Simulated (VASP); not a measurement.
# NiIr in VASP: single point with PBE

Aim: the single point of NiIr with PBE.

Program: VASP 6.6.1. These are calculated values, not measurements. Logs are shortened: lines on timing, memory, paths and dates and some standing lists are left out, and cuts for length are marked.

### 1 The cell of the first run

The cell holds a slab with vacuum, 4 atoms: a = 5.418 Å, b = 3.831 Å, c = 15.750 Å, α = 90.00°, β = 90.00°, γ = 45.00°.

### 2 Single point, PBE, collinear spin, antiferromagnetic start

INCAR reads:

```
ALGO = Normal
EDIFF = 1E-6
ENCUT = 520
GGA = PE
ISIF = 2
ISMEAR = -1
ISPIN = 2
LASPH = True
LCHARG = False
LMAXMIX = 4
LORBIT = 11
LREAL = False
LWAVE = False
MAGMOM = 0 0 1 -1
NBANDS = 31
NELM = 150
PREC = Accurate
SIGMA = 0.1
```

KPOINTS reads:

```
k-points
0
Gamma
  8 16 1
```

POSCAR reads:

```
NiIr
1.0
    5.4181360000      0.0000000000      0.0000000000
    2.7090680000      2.7090680000      0.0000000000
    0.0000000000      0.0000000000     15.7498810000
Ir Ni
2 2
Direct
    0.0000000000      0.0000000000      0.4444480000
    0.5000000000      0.0000000000      0.4444480000
    0.0000000000      0.5000000000      0.5555520000
    0.5000000000      0.5000000000      0.5555520000
```

Potentials or basis: VASP PAW PBE potentials, release 64 (Ir, Ni).

Run with:

```console
$ cat potpaw_PBE.64/Ir/POTCAR potpaw_PBE.64/Ni/POTCAR > POTCAR
$ mpirun -np 1 vasp_std > vasp.out
```

OUTCAR:

```text
EDIFF = 1E-6
   ENCUT = 520
   GGA = PE
   ISIF = 2
   ISMEAR = -1
   ISPIN = 2
   LASPH = True
   LORBIT = 11
   LREAL = False
   NELM = 150
   PREC = Accurate

 ion  position               nearest neighbor table
   1  0.000  0.000  0.444-   3 2.59   3 2.59   4 2.59   4 2.59   2 2.71   2 2.71   2 2.71   2 2.71

   2  0.500  0.000  0.444-   4 2.59   3 2.59   4 2.59   3 2.59   1 2.71   1 2.71   1 2.71   1 2.71

   3  0.000  0.500  0.556-   1 2.59   1 2.59   2 2.59   2 2.59   4 2.71   4 2.71   4 2.71   4 2.71
[... 9 lines left out ...]
 A1 = (   2.7090680000,  -2.7090680000,   0.0000000000)
 A2 = (   2.7090680000,   2.7090680000,   0.0000000000)
 A3 = (   0.0000000000,   0.0000000000,  15.7498810000)

Analysis of symmetry for initial positions (statically):
=====================================================================
 Subroutine PRICEL returns following result:

  LATTYP: Found a simple tetragonal cell.
 ALAT       =     2.7090680000
 C/A-ratio  =     5.8137636265
[... 12 lines left out ...]
 Subroutine GETGRP returns: Found  8 space group operations
 (whereof  8 operations were pure point group operations)
 out of a pool of 16 trial point group operations.

The static configuration has the point symmetry C_4v.

Analysis of symmetry for dynamics (positions and initial velocities):
=====================================================================
 Subroutine PRICEL returns following result:

  LATTYP: Found a simple tetragonal cell.
 ALAT       =     2.7090680000
 C/A-ratio  =     5.8137636265
[... 12 lines left out ...]
 Subroutine GETGRP returns: Found  8 space group operations
 (whereof  8 operations were pure point group operations)
 out of a pool of 16 trial point group operations.

The dynamic configuration has the point symmetry C_4v.

Analysis of structural, dynamic, and magnetic symmetry:
=====================================================================
 Subroutine PRICEL returns following result:

  LATTYP: Found a simple tetragonal cell.
 ALAT       =     2.7090680000
 C/A-ratio  =     5.8137636265
[... 12 lines left out ...]
 Subroutine GETGRP returns: Found  8 space group operations
 (whereof  8 operations were pure point group operations)
 out of a pool of 16 trial point group operations.

The overall configuration has the point symmetry C_4v.

 Subroutine INISYM returns: Found  8 space group operations
 (whereof  8 operations are pure point group operations),
 and found     2 'primitive' translations

----------------------------------------------------------------------------------------

                                     Primitive cell

  volume of cell :     115.5892

  direct lattice vectors                    reciprocal lattice vectors
     0.000000000 -2.709068000  0.000000000     0.000000000 -0.369130638  0.000000000
     2.709068000  0.000000000  0.000000000     0.369130638  0.000000000  0.000000000
     0.000000000  0.000000000 15.749881000     0.000000000  0.000000000  0.063492543

  length of vectors
     2.709068000  2.709068000 15.749881000     0.369130638  0.369130638  0.063492543

  position of ions in fractional coordinates (direct lattice)
     0.000000000  0.000000000  0.444448000
     0.500000000  0.500000000  0.555552000

  ion indices of the primitive-cell ions
   primitive index   ion index
                 1           1
                 2           3

----------------------------------------------------------------------------------------

 KPOINTS: k-points

Automatic generation of k-mesh.
 Grid dimensions read from file:
 generate k-points for:    8   16    1

 Generating k-lattice:

  Cartesian coordinates                     Fractional coordinates (reciprocal lattice)
     0.023070665 -0.023070665  0.000000000     0.125000000  0.000000000  0.000000000
     0.000000000  0.023070665  0.000000000     0.000000000  0.062500000  0.000000000
     0.000000000  0.000000000  0.063492543     0.000000000  0.000000000  1.000000000

  Length of vectors
     0.032626847  0.023070665  0.063492543

  Shift w.r.t. Gamma in fractional coordinates (k-lattice)
     0.000000000  0.000000000  0.000000000

 Subroutine IBZKPT returns following result:
 ===========================================

 Found     25 irreducible k-points:

 Following reciprocal coordinates:
            Coordinates               Weight
  0.000000  0.000000  0.000000      1.000000
  0.125000  0.000000  0.000000      4.000000
  0.250000  0.000000  0.000000      4.000000
  0.375000  0.000000  0.000000      4.000000
  0.500000  0.000000  0.000000      2.000000
  0.000000  0.062500  0.000000      4.000000
[... 16 lines left out ...]
 -0.125000  0.375000  0.000000      4.000000
  0.000000  0.437500  0.000000      4.000000
   k-points           NKPTS =     25   k-points in BZ     NKDIM =     25   number of bands    NBANDS=     31
   number of dos      NEDOS =    301   number of ions     NIONS =      4
   total plane-waves  NPLWV = 134400
   dimension x,y,z NGX =    40 NGY =   28 NGZ =  120
   dimension x,y,z NGXF=    80 NGYF=   56 NGZF=  240
   ions per type =               2   2
   NGX,Y,Z   is equivalent  to a cutoff of  12.27, 12.15, 12.67 a.u.
   NGXF,Y,Z  is equivalent  to a cutoff of  24.55, 24.30, 25.33 a.u.
 SYSTEM =  unknown system
   PREC   = accura    normal or accurate (medium, high low for compatibility)
   ISTART =      0    job   : 0-new  1-cont  2-samecut
   ICHARG =      2    charge: 1-file 2-atom 10-const
   ISPIN  =      2    spin polarized calculation?
   LNONCOLLINEAR =      F non collinear calculations
   LSORBIT =      F    spin-orbit coupling
   LASPH  =      T    aspherical Exc in radial PAW
   ENCUT  =  520.0 eV  38.22 Ry    6.18 a.u.  10.07  7.12 29.28*2*pi/ulx,y,z
   NELM   =    150;   NELMIN=  2; NELMDL= -5     # of ELM steps
   EDIFF  = 0.1E-05   stopping-criterion for ELM
   LREAL  =      F    real-space projection
   EDIFFG = 0.1E-04   stopping-criterion for IOM
   NSW    =      0    number of steps for IOM
   IBRION =     -1    ionic relax: 0-MD 1-quasi-New 2-CG
   NFREE  =      0    steps in history (QN), initial steepest desc. (CG)
   ISIF   =      2    stress and relaxation
   ISYM   =      2    0-nonsym 1-usesym 2-fastsym
   POTIM  = 0.5000    time-step for ionic-motion
   TEBEG  =    0.0;   TEEND  =   0.0 temperature during run
   PSTRESS=    0.0 pullay stress
   NELECT =      38.0000    total number of electrons
   NUPDOWN=      -1.0000    fix difference up-down
   EMIN   =  10.00;   EMAX   =-10.00  energy-range for DOS
   EFERMI =   0.00;   METHOD = LEGACY
   ISMEAR =    -1;   SIGMA  =   0.10  broadening in eV -4-tet -1-fermi 0-gaus
   EFERMI_NEDOS =   21; number of points for ismear=-14 and -15
   IALGO  =     38    algorithm
   IMIX   =      4    mixing-type and parameters
     AMIX     =   0.40;   BMIX     =  1.00
     AMIX_MAG =   1.60;   BMIX_MAG =  1.00
  volume/ion in A,a.u.               =      57.79       390.02
  Fermi-wavevector in a.u.,A,eV,Ry     =   0.896782  1.694673 10.942056  0.804218
  Thomas-Fermi vector in A             =   2.019284
   LORBIT       =     11    0 simple, 1 ext, 2 COOP (PROOUT), +10 PAW based schemes
   GGA     = PE    functional components
   LHFCALC =     F    Hartree Fock is set to
   AEXX    =    0.0000 exact exchange contribution
   IVDW    =     0    specifies the selected vdW correction
   LEPSILON=     F    determine dielectric tensor
   LRPA    =     F    only Hartree local field effects (RPA)
 spin polarized calculation
  energy-cutoff  :      520.00
  volume of cell :      231.18
 maximum number of plane-waves:      6252
   NGX = 21   NGY = 15   NGZ = 59

 number of electron      38.0000004 magnetization       0.0000000

 number of electron      38.0000004 magnetization      -0.0000000

 Free energy of the ion-electron system (eV)
  ---------------------------------------------------
  ext. energy  EPLUGINS =         0.00000000
  ---------------------------------------------------
  free energy    TOTEN  =       -24.08852091 eV

  energy without entropy =      -23.79378659  energy(sigma->0) =      -23.94115375

 E-fermi :  -1.8849     XC(G=0):  -4.3114

 val. band max:       -1.8858801762   @ k =  -0.2500   0.3125   0.0000
 cond. band min:      -1.8732693018   @ k =   0.0000   0.3750   0.0000
 fundamental gap:      0.0126108744
 Fermi energy:        -1.8849466303

 spin component 1

 k-point     1 :       0.0000    0.0000    0.0000
  band No.  band energies     occupation
      1      -9.4793      1.00000
      2      -7.2431      1.00000
      3      -6.8154      1.00000
      4      -6.5373      1.00000
      5      -5.6879      1.00000
      6      -5.6879      1.00000
[... 805 lines left out ...]
     30       6.5176      0.00000
     31       7.0054      0.00000

 [... further k-points ...]

 spin component 2

 k-point     1 :       0.0000    0.0000    0.0000
  band No.  band energies     occupation
      1      -9.4793      1.00000
      2      -7.2431      1.00000
      3      -6.8154      1.00000
      4      -6.5373      1.00000
      5      -5.6879      1.00000
      6      -5.6879      1.00000
[... 805 lines left out ...]
     30       6.5176      0.00000
     31       7.0054      0.00000

 [... further k-points ...]
[... 5 lines left out ...]
  --------------------------------------------------------------------------------------
  -------------------------------------------------------------------------------------
  Total       -9.1445954     -9.1445954     -4.2048161      0.0000000      0.0000000      0.0000000
  in kB      -63.3764619    -63.3764619    -29.1414065      0.0000000      0.0000000      0.0000000
  external PRESSURE =     -51.9647768 kB  Pullay stress =       0.0000000 kB

 VOLUME and BASIS-vectors are now :
 -----------------------------------------------------------------------------
  energy-cutoff  :      520.00
  volume of cell :      231.18
      direct lattice vectors                 reciprocal lattice vectors
     5.418136000  0.000000000  0.000000000     0.184565319 -0.184565319  0.000000000
     2.709068000  2.709068000  0.000000000     0.000000000  0.369130638  0.000000000
     0.000000000  0.000000000 15.749881000     0.000000000  0.000000000  0.063492543

 POSITION                                       TOTAL-FORCE (eV/Angst)
 -----------------------------------------------------------------------------------
      0.00000      0.00000      7.00000         0.000000     -0.000000      1.197135
      2.70907      0.00000      7.00000         0.000000     -0.000000      1.197135
      1.35453      1.35453      8.74988        -0.000000      0.000000     -1.197135
      4.06360      1.35453      8.74988         0.000000      0.000000     -1.197135
 -----------------------------------------------------------------------------------
    total drift:                               -0.000000     -0.000000      0.001992

  FREE ENERGIE OF THE ION-ELECTRON SYSTEM (eV)
  ---------------------------------------------------
  free  energy   TOTEN  =       -24.0885209050 eV

  energy  without entropy=      -23.7937865948  energy(sigma->0) =      -23.94115375

 total charge

# of ion       s       p       d       tot
------------------------------------------
    1        0.663   0.444   6.881   7.988
    2        0.663   0.444   6.881   7.988
    3        0.408   0.320   8.327   9.054
    4        0.408   0.320   8.327   9.054
--------------------------------------------------
tot          2.141   1.527  30.417  34.085

 magnetization (x)

# of ion       s       p       d       tot
------------------------------------------
    1        0.000   0.000   0.000   0.000
    2        0.000   0.000   0.000   0.000
    3       -0.000  -0.000  -0.000  -0.000
    4        0.000   0.000   0.000   0.000
--------------------------------------------------
tot          0.000   0.000   0.000   0.000
```

It took 11 min on 1 thread of Intel Xeon Platinum 8488C (Sapphire Rapids), shared host; peak memory 0.64 GiB.

Results:

```yaml
Free_energy: -24.0885 eV
Largest_force: 1.197 eV/Å
Band_gap_on_the_k_mesh: zero (filled and empty bands overlap)
Net_moment: 0.00 μB per cell
Valence_electrons_inside_the_program's_atomic_spheres: Ir 7.99; Ni 9.05
```

Forces in eV/Å, atoms in the order of the input:
```
Ir   0.000  0.000  1.197
Ir   0.000  0.000  1.197
Ni   0.000  0.000 -1.197
Ni   0.000  0.000 -1.197
```

Levels at points of the mesh, in eV from the Fermi level:
Spin up:
```csv
k point,band 17,band 18,band 19,band 20,band 21,band 22
"(0.00, 0.00, 0.00)",-0.14,0.23,0.30,0.30,0.90,2.01
"(0.50, 0.00, 0.00)",-0.69,-0.69,-0.29,-0.29,0.05,0.05
"(0.00, 0.50, 0.00)",-0.09,-0.09,0.51,0.51,1.01,1.01
```
Spin down:
| k point | band 16 | band 17 | band 18 | band 19 | band 20 | band 21 | band 22 | band 23 |
| --- | --- | --- | --- | --- | --- | --- | --- | --- |
| (0.00, 0.00, 0.00) | -0.45 | -0.14 | 0.23 | 0.30 | 0.30 | 0.90 | 2.01 | 2.41 |
| (0.50, 0.00, 0.00) | -0.85 | -0.69 | -0.69 | -0.29 | -0.29 | 0.05 | 0.05 | 2.23 |
| (0.00, 0.50, 0.00) | -1.15 | -0.09 | -0.09 | 0.51 | 0.51 | 1.01 | 1.01 | 2.38 |

Caveat: spin-orbit coupling is left out, which moves the levels of the heavy elements.
